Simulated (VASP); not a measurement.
Given:

```
CELL_PARAMETERS angstrom
      0.00000     2.19500     2.19500
      2.19500     0.00000     2.19500
      2.19500     2.19500     0.00000
ATOMIC_POSITIONS crystal
  Nb 0.00000 0.00000 0.00000
  N  0.50000 0.50000 0.50000
```

All values below come from PBE GGA, VASP's PBE PAW potentials (set 64) (plane waves; VASP). Numerical set-up: 400 eV cut-off, 17×17×17 Γ-centred mesh, Gaussian smearing of 0.14 eV, potentials Nb_sv N.

At this cut-off the stress carries a Pulay error, which pulls relaxed volumes low.

Task: Give the stress tensor in GPa (positive for a compressed cell).

Result: 
```
2.62  0.00  0.00
0.00  2.62  0.00
0.00  0.00  2.62
```
The pressure is its mean diagonal, 2.62 GPa.

The structure is a typed NbN crystal (Fm-3m). The cell was not relaxed at this level. VASP warned that the highest band is occupied, so more bands are needed.
